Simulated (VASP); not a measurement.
# NaTaS3 (Pm-3m) in VASP: further runs

The runs below take NaTaS3 through single point, relaxation of cell and atoms, with PBEsol.

Everything below comes from runs of VASP 6.6.1. Logs are shortened: lines on timing, memory, paths and dates and some standing lists are left out, and cuts for length are marked.

### 1 Starting point

The structure is cubic, space group Pm-3m (No. 221). The conventional cell has a = 4.774 Å, b = 4.774 Å, c = 4.774 Å, α = 90.00°, β = 90.00°, γ = 90.00°. Around Na (site symmetry m-3m) lie 12 S at 3.38 Å. Ta (site symmetry m-3m) is surrounded by 6 S at 2.39 Å. S (site symmetry 4/mmm) has 2 Ta at 2.39 Å as nearest neighbours.

The cell was built by a generator and needn't be a form met in nature.

### 2 Single point, PBEsol

INCAR

```
SYSTEM = NaTaS3
  ALGO = Normal
  EDIFF = 1E-7
  ENCUT = 520
  GGA = PS
  ISIF = 2
  ISMEAR = -1
  LASPH = .TRUE.
  LCHARG = .FALSE.
  LREAL = .FALSE.
  LWAVE = .FALSE.
  NBANDS = 26
  NELM = 80
  PREC = Accurate
  SIGMA = 0.02
```

KPOINTS

```
k-points
0
G
  4 4 4
  0 0 0
```

POSCAR

```
NaTaS3
1.0
    4.7739837041      0.0000000000      0.0000000000
    0.0000000000      4.7739837041      0.0000000000
    0.0000000000      0.0000000000      4.7739837041
Na Ta S
1 1 3
Direct
    0.0000000000      0.0000000000      0.0000000000
    0.5000000000      0.5000000000      0.5000000000
    0.5000000000      0.5000000000      0.0000000000
    0.5000000000      0.0000000000      0.5000000000
    0.0000000000      0.5000000000      0.5000000000
```

Potentials or basis: VASP PAW PBE potentials, release 64 (Na_pv, Ta_pv, S).

The run is started by

```
> cat potpaw_PBE.64/Na_pv/POTCAR potpaw_PBE.64/Ta_pv/POTCAR potpaw_PBE.64/S/POTCAR > POTCAR
> mpirun -np 1 vasp_std > vasp.out
```

OUTCAR:

```text
SYSTEM = NaTaS3
   EDIFF = 1E-7
   ENCUT = 520
   GGA = PS
   ISIF = 2
   ISMEAR = -1
   LASPH = .TRUE.
   LREAL = .FALSE.
   NELM = 80
   PREC = Accurate

 ion  position               nearest neighbor table
   1  0.000  0.000  0.000-
   2  0.500  0.500  0.500-   3 2.39   4 2.39   5 2.39   3 2.39   4 2.39   5 2.39
   3  0.500  0.500  0.000-   2 2.39   2 2.39
   4  0.500  0.000  0.500-   2 2.39   2 2.39
   5  0.000  0.500  0.500-   2 2.39   2 2.39

  LATTYP: Found a simple cubic cell.
 ALAT       =     4.7739837041

  Lattice vectors:

 A1 = (   4.7739837041,   0.0000000000,   0.0000000000)
 A2 = (   0.0000000000,   4.7739837041,   0.0000000000)
 A3 = (   0.0000000000,   0.0000000000,   4.7739837041)

Analysis of symmetry for initial positions (statically):
=====================================================================
 Subroutine PRICEL returns:
 Original cell was already a primitive cell.

 Routine SETGRP: Setting up the symmetry group for a
 simple cubic supercell.

 Subroutine GETGRP returns: Found 48 space group operations
 (whereof 48 operations were pure point group operations)
 out of a pool of 48 trial point group operations.

The static configuration has the point symmetry O_h .

Analysis of symmetry for dynamics (positions and initial velocities):
=====================================================================
 Subroutine PRICEL returns:
 Original cell was already a primitive cell.

 Routine SETGRP: Setting up the symmetry group for a
 simple cubic supercell.

 Subroutine GETGRP returns: Found 48 space group operations
 (whereof 48 operations were pure point group operations)
 out of a pool of 48 trial point group operations.

The dynamic configuration has the point symmetry O_h .

 Subroutine INISYM returns: Found 48 space group operations
 (whereof 48 operations are pure point group operations),
 and found     1 'primitive' translations

----------------------------------------------------------------------------------------

                                     Primitive cell

  volume of cell :     108.8035

  direct lattice vectors                    reciprocal lattice vectors
     4.773983704  0.000000000  0.000000000     0.209468666  0.000000000  0.000000000
     0.000000000  4.773983704  0.000000000     0.000000000  0.209468666  0.000000000
     0.000000000  0.000000000  4.773983704     0.000000000  0.000000000  0.209468666

  length of vectors
     4.773983704  4.773983704  4.773983704     0.209468666  0.209468666  0.209468666

  position of ions in fractional coordinates (direct lattice)
     0.000000000  0.000000000  0.000000000
     0.500000000  0.500000000  0.500000000
     0.500000000  0.500000000  0.000000000
     0.500000000  0.000000000  0.500000000
     0.000000000  0.500000000  0.500000000

  ion indices of the primitive-cell ions
   primitive index   ion index
                 1           1
                 2           2
                 3           3
                 4           4
                 5           5

----------------------------------------------------------------------------------------

 KPOINTS: k-points

Automatic generation of k-mesh.
 Grid dimensions read from file:
 generate k-points for:    4    4    4

 Generating k-lattice:

  Cartesian coordinates                     Fractional coordinates (reciprocal lattice)
     0.052367167  0.000000000  0.000000000     0.250000000  0.000000000  0.000000000
     0.000000000  0.052367167  0.000000000     0.000000000  0.250000000  0.000000000
     0.000000000  0.000000000  0.052367167     0.000000000  0.000000000  0.250000000

  Length of vectors
     0.052367167  0.052367167  0.052367167

  Shift w.r.t. Gamma in fractional coordinates (k-lattice)
     0.000000000  0.000000000  0.000000000

 Subroutine IBZKPT returns following result:
 ===========================================

 Found     10 irreducible k-points:

 Following reciprocal coordinates:
            Coordinates               Weight
  0.000000  0.000000  0.000000      1.000000
  0.250000  0.000000  0.000000      6.000000
  0.500000  0.000000  0.000000      3.000000
  0.250000  0.250000  0.000000     12.000000
  0.500000  0.250000  0.000000     12.000000
  0.500000  0.500000  0.000000      3.000000
  0.250000  0.250000  0.250000      8.000000
  0.500000  0.250000  0.250000     12.000000
  0.500000  0.500000  0.250000      6.000000
  0.500000  0.500000  0.500000      1.000000
   k-points           NKPTS =     10   k-points in BZ     NKDIM =     10   number of bands    NBANDS=     26
   number of dos      NEDOS =    301   number of ions     NIONS =      5
   total plane-waves  NPLWV =  46656
   dimension x,y,z NGX =    36 NGY =   36 NGZ =   36
   dimension x,y,z NGXF=    72 NGYF=   72 NGZF=   72
   ions per type =               1   1   3
   NGX,Y,Z   is equivalent  to a cutoff of  12.54, 12.54, 12.54 a.u.
   NGXF,Y,Z  is equivalent  to a cutoff of  25.07, 25.07, 25.07 a.u.
 SYSTEM =  NaTaS3
   PREC   = accura    normal or accurate (medium, high low for compatibility)
   ISTART =      0    job   : 0-new  1-cont  2-samecut
   ICHARG =      2    charge: 1-file 2-atom 10-const
   ISPIN  =      1    spin polarized calculation?
   LNONCOLLINEAR =      F non collinear calculations
   LSORBIT =      F    spin-orbit coupling
   LASPH  =      T    aspherical Exc in radial PAW
   ENCUT  =  520.0 eV  38.22 Ry    6.18 a.u.   8.88  8.88  8.88*2*pi/ulx,y,z
   NELM   =     80;   NELMIN=  2; NELMDL= -5     # of ELM steps
   EDIFF  = 0.1E-06   stopping-criterion for ELM
   LREAL  =      F    real-space projection
   EDIFFG = 0.1E-05   stopping-criterion for IOM
   NSW    =      0    number of steps for IOM
   IBRION =     -1    ionic relax: 0-MD 1-quasi-New 2-CG
   NFREE  =      0    steps in history (QN), initial steepest desc. (CG)
   ISIF   =      2    stress and relaxation
   ISYM   =      2    0-nonsym 1-usesym 2-fastsym
   POTIM  = 0.5000    time-step for ionic-motion
   TEBEG  =    0.0;   TEEND  =   0.0 temperature during run
   PSTRESS=    0.0 pullay stress
   NELECT =      36.0000    total number of electrons
   NUPDOWN=      -1.0000    fix difference up-down
   EMIN   =  10.00;   EMAX   =-10.00  energy-range for DOS
   EFERMI =   0.00;   METHOD = LEGACY
   ISMEAR =    -1;   SIGMA  =   0.02  broadening in eV -4-tet -1-fermi 0-gaus
   EFERMI_NEDOS =   21; number of points for ismear=-14 and -15
   IALGO  =     38    algorithm
   IMIX   =      4    mixing-type and parameters
     AMIX     =   0.40;   BMIX     =  1.00
     AMIX_MAG =   1.60;   BMIX_MAG =  1.00
  volume/ion in A,a.u.               =      21.76       146.85
  Fermi-wavevector in a.u.,A,eV,Ry     =   1.132300  2.139736 17.444066  1.282103
  Thomas-Fermi vector in A             =   2.269001
   LORBIT       =      0    0 simple, 1 ext, 2 COOP (PROOUT), +10 PAW based schemes
   GGA     = PS    functional components
   LHFCALC =     F    Hartree Fock is set to
   AEXX    =    0.0000 exact exchange contribution
   IVDW    =     0    specifies the selected vdW correction
   LEPSILON=     F    determine dielectric tensor
   LRPA    =     F    only Hartree local field effects (RPA)
 non-spin polarized calculation
  energy-cutoff  :      520.00
  volume of cell :      108.80
 maximum number of plane-waves:      3016
 NGX is ok and might be reduce to    36
   NGX = 17   NGY = 17   NGZ = 17

 number of electron      35.9999997 magnetization

 Free energy of the ion-electron system (eV)
  ---------------------------------------------------
  ext. energy  EPLUGINS =         0.00000000
  ---------------------------------------------------
  free energy    TOTEN  =       -31.48717139 eV

  energy without entropy =      -31.48717131  energy(sigma->0) =      -31.48717135

 E-fermi :   3.0740     XC(G=0):  -9.3872

 val. band max:        2.7938440477   @ k =   0.5000   0.0000   0.0000
 cond. band min:       3.3610159200   @ k =   0.5000   0.5000   0.0000
 fundamental gap:      0.5671718723
 Fermi energy:         3.0740241756

 k-point     1 :       0.0000    0.0000    0.0000
  band No.  band energies     occupation
      1     -31.9312      2.00000
      2     -31.9312      2.00000
      3     -31.9312      2.00000
      4     -20.5218      2.00000
      5     -20.5218      2.00000
      6     -20.5218      2.00000
[... 18 lines left out ...]
     25       8.3992      0.00000
     26       9.2335      0.00000

 k-point     2 :       0.2500    0.0000    0.0000
  band No.  band energies     occupation
      1     -31.9363      2.00000
      2     -31.9311      2.00000
      3     -31.9311      2.00000
      4     -20.5226      2.00000
      5     -20.5217      2.00000
      6     -20.5217      2.00000
[... 18 lines left out ...]
     25       9.2334      0.00000
     26      10.2738      0.00000

 k-point     3 :       0.5000    0.0000    0.0000
  band No.  band energies     occupation
      1     -31.9414      2.00000
      2     -31.9310      2.00000
      3     -31.9310      2.00000
      4     -20.5234      2.00000
      5     -20.5217      2.00000
      6     -20.5217      2.00000
[... 18 lines left out ...]
     25       8.5955      0.00000
     26      10.9785      0.00000

 k-point     4 :       0.2500    0.2500    0.0000
  band No.  band energies     occupation
      1     -31.9362      2.00000
      2     -31.9362      2.00000
      3     -31.9310      2.00000
      4     -20.5225      2.00000
      5     -20.5224      2.00000
      6     -20.5217      2.00000
[... 18 lines left out ...]
     25      10.1674      0.00000
     26      10.1842      0.00000
[... 90 lines left out ...]
      1     -31.9411      2.00000
      2     -31.9360      2.00000
      3     -31.9359      2.00000
      4     -20.5231      2.00000
      5     -20.5223      2.00000
      6     -20.5222      2.00000
[... 18 lines left out ...]
     25      10.2315      0.00000
     26      10.4973      0.00000

 k-point     9 :       0.5000    0.5000    0.2500
  band No.  band energies     occupation
      1     -31.9410      2.00000
      2     -31.9410      2.00000
      3     -31.9358      2.00000
      4     -20.5229      2.00000
      5     -20.5229      2.00000
      6     -20.5222      2.00000
[... 18 lines left out ...]
     25      10.5208      0.00000
     26      10.9672      0.00000

 k-point    10 :       0.5000    0.5000    0.5000
  band No.  band energies     occupation
      1     -31.9409      2.00000
      2     -31.9409      2.00000
      3     -31.9409      2.00000
      4     -20.5228      2.00000
      5     -20.5228      2.00000
      6     -20.5228      2.00000
[... 18 lines left out ...]
     25       9.7119      0.00000
     26      12.3957      0.00000

------------------------ aborting loop because EDIFF is reached ----------------------------------------

  FORCE on cell =-STRESS in cart. coord.  units (eV):
  Direction    XX          YY          ZZ          XY          YZ          ZX
  --------------------------------------------------------------------------------------
  -------------------------------------------------------------------------------------
  Total        0.0404733      0.0404733      0.0404733     -0.0000000     -0.0000000      0.0000000
  in kB        0.5959866      0.5959866      0.5959866     -0.0000000     -0.0000000      0.0000000
  external PRESSURE =       0.5959866 kB  Pullay stress =       0.0000000 kB

 VOLUME and BASIS-vectors are now :
 -----------------------------------------------------------------------------
  energy-cutoff  :      520.00
  volume of cell :      108.80
      direct lattice vectors                 reciprocal lattice vectors
     4.773983704  0.000000000  0.000000000     0.209468666  0.000000000  0.000000000
     0.000000000  4.773983704  0.000000000     0.000000000  0.209468666  0.000000000
     0.000000000  0.000000000  4.773983704     0.000000000  0.000000000  0.209468666

 POSITION                                       TOTAL-FORCE (eV/Angst)
 -----------------------------------------------------------------------------------
      0.00000      0.00000      0.00000         0.000000      0.000000      0.000000
      2.38699      2.38699      2.38699         0.000000      0.000000      0.000000
      2.38699      2.38699      0.00000         0.000000      0.000000      0.000000
      2.38699      0.00000      2.38699         0.000000      0.000000      0.000000
      0.00000      2.38699      2.38699         0.000000      0.000000      0.000000
 -----------------------------------------------------------------------------------
    total drift:                                0.000000      0.000000      0.000000

  FREE ENERGIE OF THE ION-ELECTRON SYSTEM (eV)
  ---------------------------------------------------
  free  energy   TOTEN  =       -31.4871713909 eV

  energy  without entropy=      -31.4871713146  energy(sigma->0) =      -31.48717135
```

It took 11 s on 1 thread of Intel Xeon 6975P-C (Granite Rapids), shared host; peak memory 0.21 GiB.

Results:

| Quantity | Value |
| --- | --- |
| Free energy | -31.4872 eV |
| Pressure | 0.1 GPa |
| Band gap on the k mesh | none (metal or under the smearing width) |

Caveat: the PAW data sets were made with another functional, which shifts forces and pressure a little.

### 3 Single point, PBEsol

INCAR

```
SYSTEM = NaTaS3
ALGO = Normal ; EDIFF = 1E-6
ENCUT = 520 ; GGA = PS
ISIF = 2 ; ISMEAR = 0
LASPH = .True. ; LCHARG = .False.
LREAL = .False. ; LWAVE = .False.
NBANDS = 26 ; NELM = 80
PREC = Accurate ; SIGMA = 0.08
```

KPOINTS

```
k-points
0
Gamma
  6 6 6
  0 0 0
```

POSCAR: that of step 2 with these lines changed.

```diff
@@ -2,5 +2,5 @@
 1.0
-    4.7739837041      0.0000000000      0.0000000000
-    0.0000000000      4.7739837041      0.0000000000
-    0.0000000000      0.0000000000      4.7739837041
+    0.0000000000     -4.7739837000      0.0000000000
+    0.0000000000      0.0000000000      4.7739837000
+   -4.7739837000      0.0000000000      0.0000000000
 Na Ta S
```

Potentials or basis: VASP PAW PBE potentials, release 64 (Na_pv, Ta_pv, S).

The run is started by

```
> cat potpaw_PBE.64/Na_pv/POTCAR potpaw_PBE.64/Ta_pv/POTCAR potpaw_PBE.64/S/POTCAR > POTCAR
> mpirun -np 1 vasp_std > vasp.out
```

Wall time 17 s (1 thread of Intel Xeon 6975P-C (Granite Rapids), shared host); peak memory 0.22 GiB.

Results (log left out):

```yaml
Free_energy: -31.4460 eV
Pressure: 0.5 GPa
Band_gap_on_the_k_mesh: none (metal or under the smearing width)
```

Levels at points of the mesh, in eV from the Fermi level:
```tsv
k point	band 16	band 17	band 18	band 19	band 20	band 21
(0.00, 0.00, 0.00)	-0.62	-0.62	-0.62	-0.62	-0.62	-0.62
(0.50, 0.00, 0.00)	-1.77	-0.82	-0.82	-0.56	2.15	2.48
(0.50, 0.50, 0.00)	-2.20	-2.20	0.13	2.50	2.50	2.69
(0.50, 0.50, 0.50)	0.16	0.16	0.16	2.65	2.94	2.94
```

Caveat: the PAW data sets were made with another functional, which shifts forces and pressure a little. The run has no spin-orbit coupling, so splittings on Ta are missing.

### 4 Relaxation of cell and atoms, PBEsol

This run uses another cell than the first one, of 24.70 Å³/atom, 1.135 times its volume.

INCAR

```
SYSTEM = NaTaS3
PREC = Accurate ; ENCUT = 600
EDIFF = 1E-6 ; ISMEAR = -1
SIGMA = 0.02 ; LREAL = .FALSE.
LASPH = .TRUE. ; NELM = 100
ALGO = Normal ; ISIF = 3
LWAVE = .FALSE. ; LCHARG = .FALSE.
GGA = PS ; IBRION = 2
NSW = 100 ; EDIFFG = -0.01
```

KPOINTS

```
Automatic mesh
0
G
  4 4 4
  0 0 0
```

POSCAR: that of step 3 with these lines changed.

```diff
@@ -2,5 +2,5 @@
 1.0
-    0.0000000000     -4.7739837000      0.0000000000
-    0.0000000000      0.0000000000      4.7739837000
-   -4.7739837000      0.0000000000      0.0000000000
+    4.9797000000      0.0000000000      0.0000000000
+    0.0000000000      4.9797000000      0.0000000000
+    0.0000000000      0.0000000000      4.9797000000
 Na Ta S
```

The run is started by

```
> cat potpaw_PBE.64/Na_pv/POTCAR potpaw_PBE.64/Ta_pv/POTCAR potpaw_PBE.64/S/POTCAR > POTCAR
> mpirun -np 1 vasp_std > vasp.out
```

It took 32 s on 1 thread of Intel Xeon 6975P-C (Granite Rapids), shared host; peak memory 0.27 GiB.

Results (log left out):

- Free energy: -31.4894 eV
- Relaxed volume: 21.80 Å³/atom
- Relaxed cell: a = 4.777 Å, b = 4.777 Å, c = 4.777 Å, α = 90.00°, β = 90.00°, γ = 90.00°
- Space group after relaxing (to 0.05 Å): Pm-3m (No. 221)
- Energy gained by relaxing: 88.8 meV/atom
- Ionic steps: 3
- Pressure after relaxing: -0.1 GPa
- Band gap on the k mesh: none (metal or under the smearing width)

The path:
| step | energy change (eV) | largest force (eV/Å) | pressure (GPa) | volume (Å³) |
| --- | --- | --- | --- | --- |
| 1 | 0.0000 | 0.0000 | -8.70 | 123.48 |
| 2 | -0.2583 | 0.0000 | 8.07 | 101.03 |
| 3 | -0.4440 | 0.0000 | -0.05 | 108.98 |

Final structure:
```yaml
crystal:
  lattice:
    - [4.77655, 0.00000, 0.00000]
    - [0.00000, 4.77655, 0.00000]
    - [0.00000, 0.00000, 4.77655]
  atoms:
    - { symbol: Na, position: [0.00000, 0.00000, 0.00000] }
    - { symbol: Ta, position: [0.50000, 0.50000, 0.50000] }
    - { symbol: S, position: [0.50000, 0.50000, 0.00000] }
    - { symbol: S, position: [0.50000, 0.00000, 0.50000] }
    - { symbol: S, position: [0.00000, 0.50000, 0.50000] }
```

Levels at points of the mesh, in eV from the Fermi level:
```
           k point  band 14  band 15  band 16  band 17  band 18  band 19  band 20  band 21  band 22
(0.00, 0.00, 0.00)    -1.10    -1.10    -0.44    -0.44    -0.44    -0.34    -0.34    -0.34     2.55
(0.50, 0.00, 0.00)    -3.08    -2.61    -1.60    -0.64    -0.64    -0.28     2.42     2.72     2.72
(0.50, 0.50, 0.00)    -3.02    -2.49    -2.03    -2.03     0.29     2.74     2.74     2.95     3.04
(0.50, 0.50, 0.50)    -4.60    -4.60     0.31     0.31     0.31     2.84     3.21     3.21     3.21
```

Caveat: the PAW data sets were made with another functional, which shifts forces and pressure a little.

### 5 Summary

| task | cell | k mesh | cutoff (eV) | smearing | gap on the mesh (eV) | pressure (GPa) |
| --- | --- | --- | --- | --- | --- | --- |
| single point | Pm-3m, 21.76 Å³/atom | 4 × 4 × 4 | 520 | fermi-dirac 0.02 eV | none | 0.1 |
| single point | Pm-3m, 21.76 Å³/atom | 6 × 6 × 6 | 520 | gaussian 0.08 eV | none | 0.5 |
| relaxation of cell and atoms | relaxed | 4 × 4 × 4 | 600 | fermi-dirac 0.02 eV | none | -0.1 |

Alike in all rows: level PBEsol; potentials or basis VASP PAW PBE potentials, release 64 (Na_pv, Ta_pv, S); no spin polarisation.

Caveats: the PAW data sets were made with another functional, which shifts forces and pressure a little.

Total energies depend on the potentials used, so only differences within one code and one set of settings carry meaning.
